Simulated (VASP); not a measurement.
The system is GaPt2.

```
Ga Pt
1.0
     0.00000    2.83189    2.83189
     2.83189    0.00000    2.83189
     2.83189    2.83189    0.00000
Ga Pt
1 2
Direct
  0.00000 0.00000 0.00000
  0.25000 0.25000 0.25000
  0.75000 0.75000 0.75000
```

The cell was built by a generator and needn't be a form met in nature.

* Program: VASP 6.6.1
* Task: relaxation of cell and atoms
* Functional: PBE
* Potentials or basis: VASP PAW PBE potentials, release 64 (Ga_d, Pt)
* Cutoff: 600 eV
* k mesh: 8 × 8 × 8
* Occupations: methfessel-paxton, width 0.2 eV
* Spin: no spin polarisation

At the start: pressure 24.7 GPa; volume 15.14 Å³/atom.

Problem. Where does the relaxation end?

Solution. Over 19 steps the energy falls by 120.0 meV/atom and the volume is 16.89 Å³/atom (+11.6 %); space group Fm-3m (No. 225, to 0.05 Å).

The path:
```
step  energy change (eV)  largest force (eV/Å)  pressure (GPa)  volume (Å³)
   1              0.0000                0.0000           24.66        45.42
   2              0.5766                0.0000          -20.29        62.53
   3             -0.3585                0.0000           -1.27        51.07
   4             -0.3601                0.0000           -0.21        50.75
   5             -0.3601                0.0000            0.13        50.64
   6             -0.3601                0.0000            0.13        50.64
   7             -0.3601                0.0000            0.12        50.64
   8             -0.3601                0.0000            0.12        50.64
   9             -0.3601                0.0000            0.12        50.64
  10             -0.3601                0.0000            0.12        50.64
  11             -0.3601                0.0000            0.12        50.64
  12             -0.3601                0.0000            0.12        50.64
  13             -0.3601                0.0000            0.12        50.64
  14             -0.3601                0.0000            0.12        50.64
  15             -0.3601                0.0000            0.11        50.64
  16             -0.3601                0.0000            0.10        50.64
  17             -0.3601                0.0000            0.10        50.65
  18             -0.3601                0.0000            0.06        50.66
  19             -0.3601                0.0000           -0.01        50.68
```

Final structure:
```
Ga Pt
1.0
     0.00000    2.93715    2.93715
     2.93715    0.00000    2.93715
     2.93715    2.93715    0.00000
Ga Pt
1 2
Direct
  0.00000 0.00000 0.00000
  0.25000 0.25000 0.25000
  0.75000 0.75000 0.75000
```

Run time: the PBE cell relaxation behind this (3 atoms in its input) took 4.5 min of wall time on one MPI rank of Intel Xeon Platinum 8375C (Ice Lake). Launch command: `mpirun -np 1 vasp_std > vasp.out`. The host was shared with other jobs.
